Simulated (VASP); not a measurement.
# NiS2 (Fm-3m) in VASP: single point with PBE

Aim: the single point of NiS2 with PBE.

Program: VASP 6.6.1. These are calculated values, not measurements. Logs are shortened: lines on timing, memory, paths and dates and some standing lists are left out, and cuts for length are marked.

### 1 The cell of the first run

Symmetry: Fm-3m, No. 225, cubic system. Conventional cell: a = 5.679 Å, b = 5.679 Å, c = 5.679 Å, α = 90.00°, β = 90.00°, γ = 90.00°. Within 3.2 Å of Ni (site symmetry m-3m) lie 8 S at 2.46 Å. Within 3.2 Å of S (site symmetry -43m) lie 4 Ni at 2.46 Å and 6 S at 2.84 Å.

### 2 Single point, PBE

Contents of INCAR:

```
PREC = Accurate ; ENCUT = 600
EDIFF = 1E-6 ; ISMEAR = -1
SIGMA = 0.02 ; LREAL = False
LASPH = True ; NELM = 120
ALGO = Normal ; ISIF = 2
LWAVE = False ; LCHARG = False
GGA = PE ; NBANDS = 18
GGA_COMPAT = False
```

Contents of KPOINTS:

```
regular mesh
0
Gamma
  6 6 6
```

Contents of POSCAR:

```
NiS2
1.0
    0.0000000000      2.8396653299      2.8396653299
    2.8396653299      0.0000000000      2.8396653299
    2.8396653299      2.8396653299      0.0000000000
Ni S
1 2
Direct
    0.0000000000      0.0000000000      0.0000000000
    0.2500000000      0.2500000000      0.2500000000
    0.7500000000      0.7500000000      0.7500000000
```

Potentials or basis: VASP PAW PBE potentials, release 64 (Ni, S).

Command:

```console
cat potpaw_PBE.64/Ni/POTCAR potpaw_PBE.64/S/POTCAR > POTCAR
mpirun -np 1 vasp_std > vasp.out
```

OUTCAR:

```text
PREC = Accurate
   ENCUT = 600
   EDIFF = 1E-6
   ISMEAR = -1
   LREAL = False
   LASPH = True
   NELM = 120
   ISIF = 2
   GGA = PE

 ion  position               nearest neighbor table
   1  0.000  0.000  0.000-   3 2.46   3 2.46   3 2.46   2 2.46   3 2.46   2 2.46   2 2.46   2 2.46

   2  0.250  0.250  0.250-   1 2.46   1 2.46   1 2.46   1 2.46
   3  0.750  0.750  0.750-   1 2.46   1 2.46   1 2.46   1 2.46

  LATTYP: Found a face centered cubic cell.
 ALAT       =     5.6793306598

  Lattice vectors:

 A1 = (   0.0000000000,   2.8396653299,   2.8396653299)
 A2 = (   2.8396653299,   0.0000000000,   2.8396653299)
 A3 = (   2.8396653299,   2.8396653299,   0.0000000000)

Analysis of symmetry for initial positions (statically):
=====================================================================
 Subroutine PRICEL returns:
 Original cell was already a primitive cell.

 Routine SETGRP: Setting up the symmetry group for a
 face centered cubic supercell.

 Subroutine GETGRP returns: Found 48 space group operations
 (whereof 48 operations were pure point group operations)
 out of a pool of 48 trial point group operations.

The static configuration has the point symmetry O_h .

Analysis of symmetry for dynamics (positions and initial velocities):
=====================================================================
 Subroutine PRICEL returns:
 Original cell was already a primitive cell.

 Routine SETGRP: Setting up the symmetry group for a
 face centered cubic supercell.

 Subroutine GETGRP returns: Found 48 space group operations
 (whereof 48 operations were pure point group operations)
 out of a pool of 48 trial point group operations.

The dynamic configuration has the point symmetry O_h .

 Subroutine INISYM returns: Found 48 space group operations
 (whereof 48 operations are pure point group operations),
 and found     1 'primitive' translations

----------------------------------------------------------------------------------------

                                     Primitive cell

  volume of cell :      45.7964

  direct lattice vectors                    reciprocal lattice vectors
     0.000000000  2.839665330  2.839665330    -0.176077087  0.176077087  0.176077087
     2.839665330  0.000000000  2.839665330     0.176077087 -0.176077087  0.176077087
     2.839665330  2.839665330  0.000000000     0.176077087  0.176077087 -0.176077087

  length of vectors
     4.015893222  4.015893222  4.015893222     0.304974461  0.304974461  0.304974461

  position of ions in fractional coordinates (direct lattice)
     0.000000000  0.000000000  0.000000000
     0.250000000  0.250000000  0.250000000
     0.750000000  0.750000000  0.750000000

  ion indices of the primitive-cell ions
   primitive index   ion index
                 1           1
                 2           2
                 3           3

----------------------------------------------------------------------------------------

 KPOINTS: regular mesh

Automatic generation of k-mesh.
 Grid dimensions read from file:
 generate k-points for:    6    6    6

 Generating k-lattice:

  Cartesian coordinates                     Fractional coordinates (reciprocal lattice)
    -0.029346181  0.029346181  0.029346181     0.166666667  0.000000000  0.000000000
     0.029346181 -0.029346181  0.029346181     0.000000000  0.166666667  0.000000000
     0.029346181  0.029346181 -0.029346181     0.000000000  0.000000000  0.166666667

  Length of vectors
     0.050829077  0.050829077  0.050829077

  Shift w.r.t. Gamma in fractional coordinates (k-lattice)
     0.000000000  0.000000000  0.000000000

 Subroutine IBZKPT returns following result:
 ===========================================

 Found     16 irreducible k-points:

 Following reciprocal coordinates:
            Coordinates               Weight
  0.000000  0.000000  0.000000      1.000000
  0.166667  0.000000  0.000000      8.000000
  0.333333  0.000000  0.000000      8.000000
  0.500000  0.000000  0.000000      4.000000
  0.166667  0.166667  0.000000      6.000000
  0.333333  0.166667  0.000000     24.000000
[... 8 lines left out ...]
 -0.333333  0.333333  0.166667     24.000000
 -0.333333  0.500000  0.166667     12.000000
   k-points           NKPTS =     16   k-points in BZ     NKDIM =     16   number of bands    NBANDS=     18
   number of dos      NEDOS =    301   number of ions     NIONS =      3
   total plane-waves  NPLWV =  32768
   dimension x,y,z NGX =    32 NGY =   32 NGZ =   32
   dimension x,y,z NGXF=    64 NGYF=   64 NGZF=   64
   ions per type =               1   2
   NGX,Y,Z   is equivalent  to a cutoff of  13.25, 13.25, 13.25 a.u.
   NGXF,Y,Z  is equivalent  to a cutoff of  26.49, 26.49, 26.49 a.u.
 SYSTEM =  unknown system
   PREC   = accura    normal or accurate (medium, high low for compatibility)
   ISTART =      0    job   : 0-new  1-cont  2-samecut
   ICHARG =      2    charge: 1-file 2-atom 10-const
   ISPIN  =      1    spin polarized calculation?
   LNONCOLLINEAR =      F non collinear calculations
   LSORBIT =      F    spin-orbit coupling
   LASPH  =      T    aspherical Exc in radial PAW
   ENCUT  =  600.0 eV  44.10 Ry    6.64 a.u.   8.02  8.02  8.02*2*pi/ulx,y,z
   NELM   =    120;   NELMIN=  2; NELMDL= -5     # of ELM steps
   EDIFF  = 0.1E-05   stopping-criterion for ELM
   LREAL  =      F    real-space projection
   EDIFFG = 0.1E-04   stopping-criterion for IOM
   NSW    =      0    number of steps for IOM
   IBRION =     -1    ionic relax: 0-MD 1-quasi-New 2-CG
   NFREE  =      0    steps in history (QN), initial steepest desc. (CG)
   ISIF   =      2    stress and relaxation
   ISYM   =      2    0-nonsym 1-usesym 2-fastsym
   POTIM  = 0.5000    time-step for ionic-motion
   TEBEG  =    0.0;   TEEND  =   0.0 temperature during run
   PSTRESS=    0.0 pullay stress
   NELECT =      22.0000    total number of electrons
   NUPDOWN=      -1.0000    fix difference up-down
   EMIN   =  10.00;   EMAX   =-10.00  energy-range for DOS
   EFERMI =   0.00;   METHOD = LEGACY
   ISMEAR =    -1;   SIGMA  =   0.02  broadening in eV -4-tet -1-fermi 0-gaus
   EFERMI_NEDOS =   21; number of points for ismear=-14 and -15
   IALGO  =     38    algorithm
   IMIX   =      4    mixing-type and parameters
     AMIX     =   0.40;   BMIX     =  1.00
     AMIX_MAG =   1.60;   BMIX_MAG =  1.00
  volume/ion in A,a.u.               =      15.27       103.02
  Fermi-wavevector in a.u.,A,eV,Ry     =   1.282149  2.422911 22.366707  1.643907
  Thomas-Fermi vector in A             =   2.414478
   LORBIT       =      0    0 simple, 1 ext, 2 COOP (PROOUT), +10 PAW based schemes
   GGA     = PE    functional components
   LHFCALC =     F    Hartree Fock is set to
   AEXX    =    0.0000 exact exchange contribution
   IVDW    =     0    specifies the selected vdW correction
   LEPSILON=     F    determine dielectric tensor
   LRPA    =     F    only Hartree local field effects (RPA)
 non-spin polarized calculation
  energy-cutoff  :      600.00
  volume of cell :       45.80
 maximum number of plane-waves:      1544
   NGX = 17   NGY = 17   NGZ = 17

 number of electron      22.0000009 magnetization

 Free energy of the ion-electron system (eV)
  ---------------------------------------------------
  ext. energy  EPLUGINS =         0.00000000
  ---------------------------------------------------
  free energy    TOTEN  =       -13.08593897 eV

  energy without entropy =      -13.07747172  energy(sigma->0) =      -13.08170535

 E-fermi :   7.7063     XC(G=0): -11.0896

 val. band max:        7.6989796548   @ k =   0.3333   0.0000   0.0000
 cond. band min:       7.7090677187   @ k =   0.5000   0.0000   0.0000
 fundamental gap:      0.0100880639
 Fermi energy:         7.7062525772

 k-point     1 :       0.0000    0.0000    0.0000
  band No.  band energies     occupation
      1      -8.5481      2.00000
      2      -2.9875      2.00000
      3       2.0426      2.00000
      4       2.0426      2.00000
      5       2.0426      2.00000
      6       5.3621      2.00000
[... 10 lines left out ...]
     17      13.1733      0.00000
     18      14.9275      0.00000

 k-point     2 :       0.1667    0.0000    0.0000
  band No.  band energies     occupation
      1      -8.2652      2.00000
      2      -3.5838      2.00000
      3       2.1831      2.00000
      4       2.1831      2.00000
      5       2.6396      2.00000
      6       5.0920      2.00000
[... 10 lines left out ...]
     17      14.4720      0.00000
     18      15.8214      0.00000

 k-point     3 :       0.3333    0.0000    0.0000
  band No.  band energies     occupation
      1      -7.4574      2.00000
      2      -4.8511      2.00000
      3       2.5645      2.00000
      4       2.5645      2.00000
      5       3.5053      2.00000
      6       4.3646      2.00000
[... 10 lines left out ...]
     17      16.3223      0.00000
     18      18.0366      0.00000

 k-point     4 :       0.5000    0.0000    0.0000
  band No.  band energies     occupation
      1      -6.3446      2.00000
      2      -6.1461      2.00000
      3       2.8854      2.00000
      4       2.8854      2.00000
      5       3.3163      2.00000
      6       4.0568      2.00000
[... 207 lines left out ...]
      4       1.4217      2.00000
      5       2.8021      2.00000
      6       4.3214      2.00000
[... 10 lines left out ...]
     17      16.5108      0.00000
     18      17.5160      0.00000

 k-point    15 :      -0.3333    0.3333    0.1667
  band No.  band energies     occupation
      1      -6.0089      2.00000
      2      -5.9503      2.00000
      3       0.6806      2.00000
      4       1.0588      2.00000
      5       3.4419      2.00000
      6       3.7602      2.00000
[... 10 lines left out ...]
     17      17.5066      0.00000
     18      17.7802      0.00000

 k-point    16 :      -0.3333    0.5000    0.1667
  band No.  band energies     occupation
      1      -6.2350      2.00000
      2      -5.4613      2.00000
      3      -0.0728      2.00000
      4       1.0256      2.00000
      5       2.7640      2.00000
      6       4.3597      2.00000
[... 10 lines left out ...]
     17      17.5521      0.00000
     18      18.7347      0.00000

------------------------ aborting loop because EDIFF is reached ----------------------------------------

  FORCE on cell =-STRESS in cart. coord.  units (eV):
  Direction    XX          YY          ZZ          XY          YZ          ZX
  --------------------------------------------------------------------------------------
  -------------------------------------------------------------------------------------
  Total        0.3263686      0.3263686      0.3263686      0.0000000     -0.0000000      0.0000000
  in kB       11.4179338     11.4179338     11.4179338      0.0000000     -0.0000000      0.0000000
  external PRESSURE =      11.4179338 kB  Pullay stress =       0.0000000 kB

 VOLUME and BASIS-vectors are now :
 -----------------------------------------------------------------------------
  energy-cutoff  :      600.00
  volume of cell :       45.80
      direct lattice vectors                 reciprocal lattice vectors
     0.000000000  2.839665330  2.839665330    -0.176077087  0.176077087  0.176077087
     2.839665330  0.000000000  2.839665330     0.176077087 -0.176077087  0.176077087
     2.839665330  2.839665330  0.000000000     0.176077087  0.176077087 -0.176077087

 POSITION                                       TOTAL-FORCE (eV/Angst)
 -----------------------------------------------------------------------------------
      0.00000      0.00000      0.00000         0.000000      0.000000     -0.000000
      1.41983      1.41983      1.41983        -0.000000      0.000000     -0.000000
      4.25950      4.25950      4.25950         0.000000     -0.000000      0.000000
 -----------------------------------------------------------------------------------
    total drift:                                0.000000     -0.000000      0.000000

  FREE ENERGIE OF THE ION-ELECTRON SYSTEM (eV)
  ---------------------------------------------------
  free  energy   TOTEN  =       -13.0859389730 eV

  energy  without entropy=      -13.0774717231  energy(sigma->0) =      -13.08170535
```

Run time: 32 s. Hardware: 1 thread of AMD EPYC 7R13, shared host; peak memory 0.15 GiB.

Results:

```yaml
Free_energy: -13.0859 eV
Pressure: 1.1 GPa
Band_gap_on_the_k_mesh: zero (band 11 reaches 9.14 eV, above the bottom of band 12 at 7.56 eV)
```

Caveat: the run has no spin polarisation.
